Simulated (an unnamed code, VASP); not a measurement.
# ZrO2 (zirconia glass) in two plane-wave programs, part 2 of 2

Aim: how closely do two programs agree when they are given the same cell, functional and k mesh? Of the first pair: The structure shown is the start of the unnamed-code relaxation below; VASP solves that cell, so the two are compared at the walk's first step.

VASP 6.6.1 and the unnamed code.

So far. Step 3 (VASP: single point, PBE, start cell, pair 1): The run ends at a pressure of 0.46 GPa, with forces up to 1.6 eV/Å.

## (6) VASP: single point, PBE, relaxed cell, pair 2

Level of this step: PBE; plane waves and PAW (Zr_sv, O) (VASP).

The same cell, functional, mesh and smearing now go to VASP, with its own data sets.

INCAR reads:

```
SYSTEM = ZrO2
PREC = Accurate
ENCUT = 600
EDIFF = 1E-06
NELM = 120
ISMEAR = -1
SIGMA = 0.05
LREAL = Auto
ALGO = Normal
GGA = PE
NBANDS = 172
LASPH = .TRUE.
LORBIT = 11
LWAVE = .FALSE.
LCHARG = .FALSE.
ISIF = 2
GGA_COMPAT = .FALSE.
EFERMI = MIDGAP
KPAR = 4
```

POSCAR reads:

```
ZrO2
1.0
    7.7115076569     -0.1328020224      0.0751564847
   -0.1328020224      7.7001728606     -0.1058085565
    0.0751564847     -0.1058085565      7.8097689665
Zr O
12 24
Direct
    0.9968462421      0.2640064281      0.6460977883
    0.5344929506      0.7694314432      0.1402465265
    0.8085658957      0.8766704187      0.4447443285
    0.2530068721      0.6812849782      0.4814795468
    0.6900502888      0.1443721996      0.0210340512
    0.2131919477      0.0977248481      0.2664665254
    0.9337698843      0.5432803905      0.1779653638
    0.5498774815      0.3895843649      0.3817201162
    0.4201389406      0.0775604594      0.7116781943
    0.3025600939      0.4043888145      0.9985640702
    0.0217090222      0.8256039154      0.8724871267
    0.6594563350      0.5608168291      0.7587212429
    0.4288676144      0.2305521677      0.1619924191
    0.7473088376      0.3434586634      0.1984617647
    0.1089167231      0.9655774725      0.0676124740
    0.7201127710      0.9685895950      0.2092483094
    0.8790673088      0.1065158277      0.8418382098
    0.1127656214      0.4849183323      0.5741275642
    0.0067991999      0.0826501708      0.4562779338
    0.1062693365      0.5947037923      0.9689193864
    0.7914947678      0.6711055304      0.9892804161
    0.0323415947      0.7270671119      0.3410664635
    0.3706457052      0.2178416009      0.4902030783
    0.4597096960      0.6128780296      0.9346345915
    0.5492384864      0.2991714800      0.8513370217
    0.8452428002      0.7464377986      0.6721283412
    0.4806437524      0.5801741302      0.5796706013
    0.1033788029      0.3345497087      0.1789438767
    0.7593394183      0.3765000212      0.5876249869
    0.7019309722      0.6530265937      0.3205306057
    0.6168048774      0.9883180044      0.5735256921
    0.3612503279      0.8846533166      0.3112950237
    0.3812539474      0.5531995934      0.2601250324
    0.2090557338      0.2404543085      0.8100159239
    0.2245976588      0.8677442049      0.6882461179
    0.5129610915      0.9584794554      0.9382392851
```

KPOINTS reads:

```
Automatic mesh
0
Gamma
2 2 2
0 0 0
```

Potentials, in the order of the species: Zr_sv and O (PBE family, release 64).

Launch:

```sh
> mpirun -np 4 vasp_std
```

What it wrote:

```text
[... set-up lines as in an earlier step ...]
 entering main loop
       N       E                     dE             d eps       ncg     rms          rms(c)
DAV:   1     0.325835493319E+04    0.32584E+04   -0.17255E+05  2752   0.189E+03
DAV:   2    -0.770280788849E+02   -0.33354E+04   -0.32115E+04  3224   0.511E+02
DAV:   3    -0.388293741545E+03   -0.31127E+03   -0.30963E+03  3416   0.149E+02
DAV:   4    -0.412168624867E+03   -0.23875E+02   -0.23853E+02  4808   0.330E+01
[...]
DAV:  15    -0.340092822855E+03   -0.71795E-05   -0.91445E-05  3328   0.254E-02    0.114E-02
DAV:  16    -0.340092825600E+03   -0.27450E-05   -0.20076E-05  3272   0.131E-02    0.921E-03
DAV:  17    -0.340092825155E+03    0.44483E-06   -0.51863E-06  2808   0.604E-03
   1 F= -.34009283E+03 E0= -.34009283E+03  d E =-.337159E-13
```

OUTCAR, selected parts (step 6):

```text
  Total        0.4817195      0.5182187      0.8938637     -0.1281450     -0.1872857      0.2026861
  in kB        1.6652351      1.7914076      3.0899582     -0.4429787     -0.6474196      0.7006568
  external PRESSURE =       2.1822003 kB  Pullay stress =       0.0000000 kB

 POSITION                                       TOTAL-FORCE (eV/Angst)
 -----------------------------------------------------------------------------------
      7.70069      1.83215      5.09286        -0.017898     -0.011739      0.001122
      4.03010      5.83893      1.05405         0.002059      0.010487     -0.018703
      6.15226      6.59608      3.44136         0.034616      0.015435      0.002157
      1.89677      5.16147      3.70717         0.010590      0.026261      0.013888
      5.30374      1.01783      0.20086        -0.011546      0.035893      0.024955
      1.65108      0.69599      2.08672        -0.010047      0.009900      0.029046
      7.14200      4.04052      1.40256         0.000842     -0.023476     -0.015995
      4.21734      2.88645      2.98125         0.026296     -0.012120     -0.007983
      3.28309      0.46613      5.58141        -0.022338     -0.009056      0.032727
      2.35454      2.96803      7.77851         0.008694      0.007926      0.002837
      0.12334      6.26209      6.72820        -0.019330     -0.007276     -0.026068
      5.06795      4.15053      5.91566         0.024450      0.008526      0.027500
      3.28877      1.70120      1.27296         0.024157      0.000544     -0.001844
      5.73218      2.52445      1.56976         0.008031      0.001810     -0.001097
[...]
-----------------------------------------------------------------------------------
    total drift:                                0.003681      0.004220      0.003202

  FREE ENERGIE OF THE ION-ELECTRON SYSTEM (eV)
  ---------------------------------------------------
  free  energy   TOTEN  =      -340.0928251552 eV

  energy  without entropy=     -340.0928251552  energy(sigma->0) =     -340.09282516

[... 1 part as in an earlier step ...]

[... 2 further parts left out ...]
[key lines of the parts left out:]
E-fermi :   6.5655
```

The run ends at a pressure of 0.22 GPa, with forces up to 0.045 eV/Å.

## (7) Differences

What differs besides the data sets and the points named for the pairs above, as far as they apply: the cutoff is 420 eV in the unnamed code and 600 eV in VASP (PREC = Accurate, projectors in real space); the unnamed code's pressure holds a Pulay correction, VASP's none. Total energies have different zeros and are not compared.

The two programs side by side:

| quantity | unnamed code | VASP | difference |
| --- | --- | --- | --- |
| pressure (GPa) | 0.07 | 0.22 | -0.15 |
| gap on the k mesh (eV) | 3.170 | 3.160 | +0.009 |

The largest component of a force difference here is 40 meV/Å. A gap on the mesh is an upper bound, since the band edges may lie between its points.

## (8) Summary of results

| Item | Value |
| --- | --- |
| r.m.s. force difference (single point, PBE, start cell, pair 1) | 2.3 % of the r.m.s. force |
| r.m.s. force difference (single point, PBE, relaxed cell, pair 2) | 15 meV/Å |

In words: The r.m.s. force difference is 15 meV/Å (single point, PBE, relaxed cell, pair 2), beyond the 12 meV/Å picked in this series as the mark of a large difference. What causes the difference of the single point, PBE, relaxed cell, pair 2 pair stays open here. Such differences can come from data sets, numerical settings and the points named under the comparisons, not from the functional's error against experiment.

[Lines on the potential files, build, host, timing and source positions are cut from VASP's logs without a mark.]

[Logs are printed without paths, hosts, clocks, repeated set-up lines and the standing remarks that a program may print on its own settings, such as how far it seeks lower states.]

[Hosts, paths, dates, database ids (printed as entryN), source tags and the programs' standing remarks are cut or masked in the printed files.]

[VASP runs that did not converge can be left out without a line of their own.]
